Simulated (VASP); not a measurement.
These are r2SCAN meta-GGA, VASP's PBE PAW potentials (set 64) (plane waves; VASP 6.6.1) values and carry that method's errors.

Input for VASP

INCAR:
```
# general
SYSTEM   =  AuZn
PREC     =  Accurate
ENCUT    =  480
LREAL    =  .False.
LASPH    =  .True.

# electronic loop
EDIFF    =  1E-6
NELM     =  100
ALGO     =  Normal
LMAXMIX  =  6
LMIXTAU  =  .True.

# smearing
ISMEAR   =  1
SIGMA    =  0.1

# functional
METAGGA  =  R2SCAN

# ions
IBRION   =  2
NSW      =  60
ISIF     =  3
EDIFFG   =  -0.01

# output
LWAVE    =  .False.
LCHARG   =  .False.
```

KPOINTS:
```
Automatic mesh
0
gamma
 10 10 10
0 0 0
```

POSCAR:
```
AuZn
1.0
  3.1500000000   0.0000000000   0.0000000000
  0.0000000000   3.1500000000   0.0000000000
  0.0000000000   0.0000000000   3.1500000000
Zn Au
1 1
Cart
  1.5750000000   1.5750000000   1.5750000000
  0.0000000000   0.0000000000   0.0000000000
```

POTCAR, in this order: Zn Au (PBE.64 set). Program: vasp_std.

Q: What will the output report for the number of irreducible k-points (NKPTS), largest plane-wave count, number of space-group operations, FFT grid (NGX, NGY, NGZ)?

A: 
The number of irreducible k-points (NKPTS) is 56 and the largest plane-wave count comes out as 768. The number of space-group operations is 48 and the FFT grid (NGX, NGY, NGZ) is 24 × 24 × 24.

The compound is AuZn in the CsCl type structure. The cell relaxation stops at its first step, since the starting cell already meets the convergence criterion. The electron count is odd and the run is not spin-polarised, which forces a metal.
